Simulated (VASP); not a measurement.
# CsK3 (Fm-3m) in VASP: a series of runs

Runs on CsK3. Level: PBEsol. Tasks: single point, relaxation of cell and atoms.

Program: VASP 6.6.1. These are calculated values, not measurements. Logs are shortened: lines on timing, memory, paths and dates and some standing lists are left out, and cuts for length are marked.

## Step 1: The cell of the first run

It takes space group Fm-3m (No. 225, cubic). The conventional cell has a = 10.831 Å, b = 10.831 Å, c = 10.831 Å, α = 90.00°, β = 90.00°, γ = 90.00°.

## Step 2: Single point, PBEsol

The input, INCAR:

```
SYSTEM = CsK3
  PREC = Accurate
  ENCUT = 520
  EDIFF = 1E-6
  ISMEAR = 0
  SIGMA = 0.1
  LREAL = .False.
  LASPH = .True.
  NELM = 80
  ALGO = Normal
  ISIF = 2
  LWAVE = .False.
  LCHARG = .True.
  GGA = PS
  LELF = .True.
  LVHAR = .True.
  NBANDS = 26
```

The input, KPOINTS:

```
regular mesh
0
Gamma
  4 4 4
  0 0 0
```

The input, POSCAR:

```
CsK3
1.0
    0.0000000000      5.4154257083      5.4154257083
    5.4154257083      0.0000000000      5.4154257083
    5.4154257083      5.4154257083      0.0000000000
Cs K
1 3
Direct
    0.0000000000      0.0000000000      0.0000000000
    0.5000000000      0.5000000000      0.5000000000
    0.2500000000      0.2500000000      0.2500000000
    0.7500000000      0.7500000000      0.7500000000
```

Potentials or basis: VASP PAW PBE potentials, release 64 (Cs_sv, K_sv).

Command:

```console
$ cat potpaw_PBE.64/Cs_sv/POTCAR potpaw_PBE.64/K_sv/POTCAR > POTCAR
$ mpirun -np 1 vasp_std > vasp.out
```

OUTCAR:

```text
SYSTEM = CsK3
   PREC = Accurate
   ENCUT = 520
   EDIFF = 1E-6
   ISMEAR = 0
   LREAL = .False.
   LASPH = .True.
   NELM = 80
   ISIF = 2
   GGA = PS

 ion  position               nearest neighbor table
   1  0.000  0.000  0.000-
   2  0.500  0.500  0.500-
   3  0.250  0.250  0.250-
   4  0.750  0.750  0.750-

  LATTYP: Found a face centered cubic cell.
 ALAT       =    10.8308514166

  Lattice vectors:

 A1 = (   0.0000000000,   5.4154257083,   5.4154257083)
 A2 = (   5.4154257083,   0.0000000000,   5.4154257083)
 A3 = (   5.4154257083,   5.4154257083,   0.0000000000)

Analysis of symmetry for initial positions (statically):
=====================================================================
 Subroutine PRICEL returns:
 Original cell was already a primitive cell.

 Routine SETGRP: Setting up the symmetry group for a
 face centered cubic supercell.

 Subroutine GETGRP returns: Found 48 space group operations
 (whereof 48 operations were pure point group operations)
 out of a pool of 48 trial point group operations.

The static configuration has the point symmetry O_h .

Analysis of symmetry for dynamics (positions and initial velocities):
=====================================================================
 Subroutine PRICEL returns:
 Original cell was already a primitive cell.

 Routine SETGRP: Setting up the symmetry group for a
 face centered cubic supercell.

 Subroutine GETGRP returns: Found 48 space group operations
 (whereof 48 operations were pure point group operations)
 out of a pool of 48 trial point group operations.

The dynamic configuration has the point symmetry O_h .

 Subroutine INISYM returns: Found 48 space group operations
 (whereof 48 operations are pure point group operations),
 and found     1 'primitive' translations

----------------------------------------------------------------------------------------

                                     Primitive cell

  volume of cell :     317.6346

  direct lattice vectors                    reciprocal lattice vectors
     0.000000000  5.415425708  5.415425708    -0.092328845  0.092328845  0.092328845
     5.415425708  0.000000000  5.415425708     0.092328845 -0.092328845  0.092328845
     5.415425708  5.415425708  0.000000000     0.092328845  0.092328845 -0.092328845

  length of vectors
     7.658568483  7.658568483  7.658568483     0.159918250  0.159918250  0.159918250

  position of ions in fractional coordinates (direct lattice)
     0.000000000  0.000000000  0.000000000
     0.500000000  0.500000000  0.500000000
     0.250000000  0.250000000  0.250000000
     0.750000000  0.750000000  0.750000000

  ion indices of the primitive-cell ions
   primitive index   ion index
                 1           1
                 2           2
                 3           3
                 4           4

----------------------------------------------------------------------------------------

 KPOINTS: regular mesh

Automatic generation of k-mesh.
 Grid dimensions read from file:
 generate k-points for:    4    4    4

 Generating k-lattice:

  Cartesian coordinates                     Fractional coordinates (reciprocal lattice)
    -0.023082211  0.023082211  0.023082211     0.250000000  0.000000000  0.000000000
     0.023082211 -0.023082211  0.023082211     0.000000000  0.250000000  0.000000000
     0.023082211  0.023082211 -0.023082211     0.000000000  0.000000000  0.250000000

  Length of vectors
     0.039979563  0.039979563  0.039979563

  Shift w.r.t. Gamma in fractional coordinates (k-lattice)
     0.000000000  0.000000000  0.000000000

 Subroutine IBZKPT returns following result:
 ===========================================

 Found      8 irreducible k-points:

 Following reciprocal coordinates:
            Coordinates               Weight
  0.000000  0.000000  0.000000      1.000000
  0.250000  0.000000  0.000000      8.000000
  0.500000  0.000000  0.000000      4.000000
  0.250000  0.250000  0.000000      6.000000
  0.500000  0.250000  0.000000     24.000000
 -0.250000  0.250000  0.000000     12.000000
  0.500000  0.500000  0.000000      3.000000
 -0.250000  0.500000  0.250000      6.000000
   k-points           NKPTS =      8   k-points in BZ     NKDIM =      8   number of bands    NBANDS=     26
   number of dos      NEDOS =    301   number of ions     NIONS =      4
   total plane-waves  NPLWV = 216000
   dimension x,y,z NGX =    60 NGY =   60 NGZ =   60
   dimension x,y,z NGXF=   120 NGYF=  120 NGZF=  120
   ions per type =               1   3
   NGX,Y,Z   is equivalent  to a cutoff of  13.02, 13.02, 13.02 a.u.
   NGXF,Y,Z  is equivalent  to a cutoff of  26.05, 26.05, 26.05 a.u.
 SYSTEM =  CsK3
   PREC   = accura    normal or accurate (medium, high low for compatibility)
   ISTART =      0    job   : 0-new  1-cont  2-samecut
   ICHARG =      2    charge: 1-file 2-atom 10-const
   ISPIN  =      1    spin polarized calculation?
   LNONCOLLINEAR =      F non collinear calculations
[... 38 lines left out ...]
  volume of cell :      317.63
 maximum number of plane-waves:      8609
 NGX is ok and might be reduce to    60
   NGX = 29   NGY = 29   NGZ = 29

 number of electron      36.0000004 magnetization

 Free energy of the ion-electron system (eV)
  ---------------------------------------------------
  ext. energy  EPLUGINS =         0.00000000
  ---------------------------------------------------
  free energy    TOTEN  =        -4.31393568 eV

  energy without entropy =       -4.29329790  energy(sigma->0) =       -4.30361679

 E-fermi :   0.1187     XC(G=0):  -5.7713

 val. band max:        0.0587980715   @ k =  -0.2500   0.2500   0.0000
 cond. band min:       0.1342073910   @ k =  -0.2500   0.2500   0.0000
 fundamental gap:      0.0754093195
 Fermi energy:         0.1187283060

 k-point     1 :       0.0000    0.0000    0.0000
  band No.  band energies     occupation
      1     -31.9217      2.00000
      2     -31.9212      2.00000
      3     -31.8508      2.00000
      4     -23.5194      2.00000
      5     -15.4680      2.00000
      6     -15.4680      2.00000
[... 18 lines left out ...]
     25       1.7558      0.00000
     26       2.7523      0.00000

 k-point     2 :       0.2500    0.0000    0.0000
  band No.  band energies     occupation
      1     -31.9216      2.00000
      2     -31.9213      2.00000
      3     -31.8508      2.00000
      4     -23.5194      2.00000
      5     -15.4690      2.00000
      6     -15.4681      2.00000
[... 18 lines left out ...]
     25       2.0284      0.00000
     26       2.6716      0.00000

 k-point     3 :       0.5000    0.0000    0.0000
  band No.  band energies     occupation
      1     -31.9214      2.00000
      2     -31.9214      2.00000
      3     -31.8508      2.00000
      4     -23.5194      2.00000
      5     -15.4683      2.00000
      6     -15.4683      2.00000
[... 18 lines left out ...]
     25       2.2650      0.00000
     26       2.2650      0.00000

 k-point     4 :       0.2500    0.2500    0.0000
  band No.  band energies     occupation
      1     -31.9216      2.00000
      2     -31.9213      2.00000
      3     -31.8508      2.00000
      4     -23.5193      2.00000
      5     -15.4710      2.00000
      6     -15.4710      2.00000
[... 18 lines left out ...]
     25       2.2139      0.00000
     26       3.3072      0.00000

 k-point     5 :       0.5000    0.2500    0.0000
  band No.  band energies     occupation
      1     -31.9215      2.00000
      2     -31.9214      2.00000
      3     -31.8508      2.00000
      4     -23.5194      2.00000
      5     -15.4714      2.00000
      6     -15.4709      2.00000
[... 18 lines left out ...]
     25       2.4466      0.00000
     26       2.6845      0.00000

 k-point     6 :      -0.2500    0.2500    0.0000
  band No.  band energies     occupation
      1     -31.9215      2.00000
      2     -31.9213      2.00000
      3     -31.8508      2.00000
      4     -23.5194      2.00000
      5     -15.4711      2.00000
      6     -15.4687      2.00000
[... 18 lines left out ...]
     25       2.2651      0.00000
     26       2.6404      0.00000

 k-point     7 :       0.5000    0.5000    0.0000
  band No.  band energies     occupation
      1     -31.9215      2.00000
      2     -31.9213      2.00000
      3     -31.8508      2.00000
      4     -23.5194      2.00000
      5     -15.4733      2.00000
      6     -15.4733      2.00000
[... 18 lines left out ...]
     25       2.5265      0.00000
     26       2.7979      0.00000

 k-point     8 :      -0.2500    0.5000    0.2500
  band No.  band energies     occupation
      1     -31.9214      2.00000
      2     -31.9214      2.00000
      3     -31.8508      2.00000
      4     -23.5194      2.00000
      5     -15.4733      2.00000
      6     -15.4693      2.00000
[... 18 lines left out ...]
     25       2.5350      0.00000
     26       3.1212      0.00000

------------------------ aborting loop because EDIFF is reached ----------------------------------------

  FORCE on cell =-STRESS in cart. coord.  units (eV):
  Direction    XX          YY          ZZ          XY          YZ          ZX
  --------------------------------------------------------------------------------------
  -------------------------------------------------------------------------------------
  Total        0.0062765      0.0062765      0.0062765      0.0000000     -0.0000000      0.0000000
  in kB        0.0316593      0.0316593      0.0316593      0.0000000     -0.0000000      0.0000000
  external PRESSURE =       0.0316593 kB  Pullay stress =       0.0000000 kB

 VOLUME and BASIS-vectors are now :
 -----------------------------------------------------------------------------
  energy-cutoff  :      520.00
  volume of cell :      317.63
      direct lattice vectors                 reciprocal lattice vectors
     0.000000000  5.415425708  5.415425708    -0.092328845  0.092328845  0.092328845
     5.415425708  0.000000000  5.415425708     0.092328845 -0.092328845  0.092328845
     5.415425708  5.415425708  0.000000000     0.092328845  0.092328845 -0.092328845

 POSITION                                       TOTAL-FORCE (eV/Angst)
 -----------------------------------------------------------------------------------
      0.00000      0.00000      0.00000         0.000000     -0.000000     -0.000000
      5.41543      5.41543      5.41543         0.000000     -0.000000     -0.000000
      2.70771      2.70771      2.70771        -0.000000     -0.000000     -0.000000
      8.12314      8.12314      8.12314         0.000000      0.000000      0.000000
 -----------------------------------------------------------------------------------
    total drift:                                0.000000     -0.000000     -0.000000

  FREE ENERGIE OF THE ION-ELECTRON SYSTEM (eV)
  ---------------------------------------------------
  free  energy   TOTEN  =        -4.3139356829 eV

  energy  without entropy=       -4.2932979009  energy(sigma->0) =       -4.30361679
```

It took 41 s on 1 thread of Intel Xeon 6975P-C (Granite Rapids), shared host; peak memory 0.49 GiB.

Results:

| Property | Result |
| --- | --- |
| Free energy | -4.3139 eV |
| Pressure | 0.0 GPa |
| Band gap on the k mesh | zero (bands 18 and 19 overlap by 1.35 eV) |

Levels at points of the mesh, in eV from the Fermi level:
| k point | band 14 | band 15 | band 16 | band 17 | band 18 | band 19 | band 20 | band 21 | band 22 | band 23 |
| --- | --- | --- | --- | --- | --- | --- | --- | --- | --- | --- |
| (0.00, 0.00, 0.00) | -10.44 | -10.44 | -10.44 | -2.06 | 1.03 | 1.03 | 1.03 | 1.28 | 1.28 | 1.64 |
| (0.50, 0.00, 0.00) | -10.44 | -10.44 | -10.44 | -0.97 | -0.93 | 0.87 | 0.87 | 1.44 | 1.44 | 1.59 |
| (0.50, 0.50, 0.00) | -10.44 | -10.44 | -10.44 | -0.68 | -0.57 | 0.12 | 0.52 | 0.80 | 0.80 | 2.20 |

Caveat: the PAW data sets were made with another functional, which shifts forces and pressure a little; spin-orbit coupling is left out, which moves the levels of the heavy elements.

## Step 3: Relaxation of cell and atoms, PBEsol

The input, INCAR:

```
SYSTEM = CsK3
  PREC = Accurate
  ENCUT = 600
  EDIFF = 1E-7
  ISMEAR = 0
  SIGMA = 0.1
  LREAL = .FALSE.
  LASPH = .TRUE.
  NELM = 60
  ALGO = Normal
  ISIF = 3
  LWAVE = .FALSE.
  LCHARG = .FALSE.
  GGA = PS
  IBRION = 2
  NSW = 80
  EDIFFG = -0.03
```

The input, KPOINTS:

```
Automatic mesh
0
G
  4 4 4
  0 0 0
```

POSCAR is that of step 2.

Potentials or basis: VASP PAW PBE potentials, release 64 (Cs_sv, K_sv).

Command:

```console
$ cat potpaw_PBE.64/Cs_sv/POTCAR potpaw_PBE.64/K_sv/POTCAR > POTCAR
$ mpirun -np 1 vasp_std > vasp.out
```

Wall time 62 s (1 thread of Intel Xeon 6975P-C (Granite Rapids), shared host); peak memory 0.58 GiB.

It converged, with:

| Property | Result |
| --- | --- |
| Free energy | -4.3141 eV |
| Pressure after relaxing | 0.0 GPa |
| Band gap on the k mesh | zero (bands 18 and 19 overlap by 1.35 eV) |

Final structure:
```
Cs K
1.0
     0.00000    5.41543    5.41543
     5.41543    0.00000    5.41543
     5.41543    5.41543    0.00000
Cs K
1 3
Direct
  0.00000 0.00000 0.00000
  0.50000 0.50000 0.50000
  0.25000 0.25000 0.25000
  0.75000 0.75000 0.75000
```

Levels at points of the mesh, in eV from the Fermi level:
```tsv
k point	band 14	band 15	band 16	band 17	band 18	band 19	band 20	band 21	band 22
(0.00, 0.00, 0.00)	-10.44	-10.44	-10.44	-2.06	1.03	1.03	1.03	1.28	1.28
(0.50, 0.00, 0.00)	-10.44	-10.44	-10.44	-0.97	-0.93	0.87	0.87	1.44	1.44
(0.50, 0.50, 0.00)	-10.44	-10.44	-10.44	-0.68	-0.57	0.12	0.52	0.80	0.80
```

Caveat: the relaxation stopped at its first step, so nothing moved; the PAW data sets were made with another functional, which shifts forces and pressure a little; spin-orbit coupling is left out, which moves the levels of the heavy elements.

## Step 4: Single point, PBEsol

The input, INCAR:

```
SYSTEM = CsK3
PREC     = Accurate       ! precision mode
ENCUT    = 500            ! plane-wave cutoff, eV
EDIFF    = 1E-6           ! SCF threshold, eV
ISMEAR   = 0              ! smearing method
SIGMA    = 0.1            ! smearing width, eV
LREAL    = .False.        ! projectors in reciprocal space
LASPH    = .True.         ! aspherical terms in the spheres
NELM     = 120            ! most SCF steps
ALGO     = Normal         ! electronic algorithm
ISIF     = 2              ! what is computed and relaxed
LWAVE    = .False.        ! write WAVECAR
LCHARG   = .True.         ! write CHGCAR
GGA      = PS             ! functional
LELF     = .True.         ! ELF
LVHAR    = .True.       
NBANDS   = 26             ! bands
GGA_COMPAT= .False.
```

The input, KPOINTS:

```
Automatic mesh
0
Gamma
  3 3 3
  0 0 0
```

POSCAR is that of step 3.

Command:

```console
$ cat potpaw_PBE.64/Cs_sv/POTCAR potpaw_PBE.64/K_sv/POTCAR > POTCAR
$ mpirun -np 1 vasp_std > vasp.out
```

It took 96 s on 1 thread of Intel Xeon Platinum 8259CL at 2.50GHz (Skylake/Cascade Lake), shared host; peak memory 0.39 GiB.

The run converged. Its results:

- Free energy: -4.3550 eV
- Pressure: 0.0 GPa
- Band gap on the k mesh: zero (bands 18 and 19 overlap by 1.37 eV)

Levels at points of the mesh, in eV from the Fermi level:
```csv
k point,band 14,band 15,band 16,band 17,band 18,band 19,band 20,band 21
"(0.00, 0.00, 0.00)",-10.23,-10.23,-10.23,-1.85,1.24,1.24,1.24,1.49
```

Caveat: the PAW data sets were made with another functional, which shifts forces and pressure a little; spin-orbit coupling is left out, which moves the levels of the heavy elements.

## Step 5: Relaxation of cell and atoms, PBEsol

This run uses another cell than the first one, of 85.25 Å³/atom.

The input, INCAR:

```
SYSTEM = CsK3
PREC = Accurate ; ENCUT = 500
EDIFF = 1E-7 ; ISMEAR = 0
SIGMA = 0.1 ; LREAL = .False.
LASPH = .True. ; NELM = 120
ALGO = Normal ; ISIF = 3
LWAVE = .False. ; LCHARG = .False.
GGA = PS ; IBRION = 2
NSW = 80 ; EDIFFG = -0.03
GGA_COMPAT = .False. ; NELMIN = 4
```

The input, KPOINTS:

```
regular mesh
0
Gamma
  3 3 3
  0 0 0
```

The input, POSCAR:

```
CsK3
1.0
    0.0000000000      5.5450000000      5.5450000000
    5.5450000000      0.0000000000      5.5450000000
    5.5450000000      5.5450000000      0.0000000000
Cs K
1 3
Direct
    0.0000000000      0.0000000000      0.0000000000
    0.5000000000      0.5000000000      0.5000000000
    0.2500000000      0.2500000000      0.2500000000
    0.7500000000      0.7500000000      0.7500000000
```

Command:

```console
$ cat potpaw_PBE.64/Cs_sv/POTCAR potpaw_PBE.64/K_sv/POTCAR > POTCAR
$ mpirun -np 1 vasp_std > vasp.out
```

Wall time 4.3 min (1 thread of Intel Xeon Platinum 8259CL at 2.50GHz (Skylake/Cascade Lake), shared host); peak memory 0.51 GiB.

The run converged. Its results:

| Item | Value |
| --- | --- |
| Free energy | -4.3564 eV |
| Relaxed volume | 80.34 Å³/atom |
| Relaxed cell | a = 7.688 Å, b = 7.688 Å, c = 7.688 Å, α = 60.00°, β = 60.00°, γ = 60.00° |
| Space group after relaxing (to 0.1 Å) | Fm-3m (No. 225) |
| Energy gained by relaxing | 3.5 meV/atom |
| Ionic steps | 3 |
| Pressure after relaxing | 0.0 GPa |
| Band gap on the k mesh | zero (bands 18 and 19 overlap by 1.37 eV) |

The path:
```
step  energy change (eV)  largest force (eV/Å)  pressure (GPa)  volume (Å³)
   1              0.0000                0.0000           -0.19       340.98
   2             -0.0056                0.0000           -0.16       335.91
   3             -0.0141                0.0000           -0.03       321.36
```

Final structure:
```cif
data_structure
_symmetry_space_group_name_H-M 'P 1'
_symmetry_Int_Tables_number 1
_cell_length_a 7.6884
_cell_length_b 7.6884
_cell_length_c 7.6884
_cell_angle_alpha 60.000
_cell_angle_beta 60.000
_cell_angle_gamma 60.000
_cell_volume 321.36
loop_
_atom_site_label
_atom_site_type_symbol
_atom_site_fract_x
_atom_site_fract_y
_atom_site_fract_z
_atom_site_occupancy
Cs1 Cs 0.00000 0.00000 0.00000 1
K1 K 0.50000 0.50000 0.50000 1
K2 K 0.25000 0.25000 0.25000 1
K3 K 0.75000 0.75000 0.75000 1
```

Levels at points of the mesh, in eV from the Fermi level:
| k point | band 15 | band 16 | band 17 | band 18 | band 19 | band 20 |
| --- | --- | --- | --- | --- | --- | --- |
| (0.00, 0.00, 0.00) | -10.24 | -10.24 | -1.83 | 1.24 | 1.24 | 1.24 |

Caveat: the PAW data sets were made with another functional, which shifts forces and pressure a little; spin-orbit coupling is left out, which moves the levels of the heavy elements.

## Step 6: Overview

```csv
task,cell,k mesh,cutoff (eV),gap on the mesh (eV),pressure (GPa)
single point,"a = 7.659 Å, angles 60.0°, 4 atoms",4 × 4 × 4,520,none,0.0
relaxation of cell and atoms,"relaxed from a = 7.659 Å, angles 60.0°, 4 atoms",4 × 4 × 4,600,none,0.0
single point,"a = 7.659 Å, angles 60.0°, 4 atoms",3 × 3 × 3,500,none,0.0
relaxation of cell and atoms,"relaxed from a = 7.842 Å, angles 60.0°, 4 atoms",3 × 3 × 3,500,none,0.0
```

Alike in all rows: level PBEsol; potentials or basis VASP PAW PBE potentials, release 64 (Cs_sv, K_sv); no spin polarisation; smearing gaussian 0.1 eV.

Caveats: the PAW data sets were made with another functional, which shifts forces and pressure a little; spin-orbit coupling is left out, which moves the levels of the heavy elements; the relaxation stopped at its first step, so nothing moved (at least some runs).

Absolute energies hang on the potentials; compare differences alone.
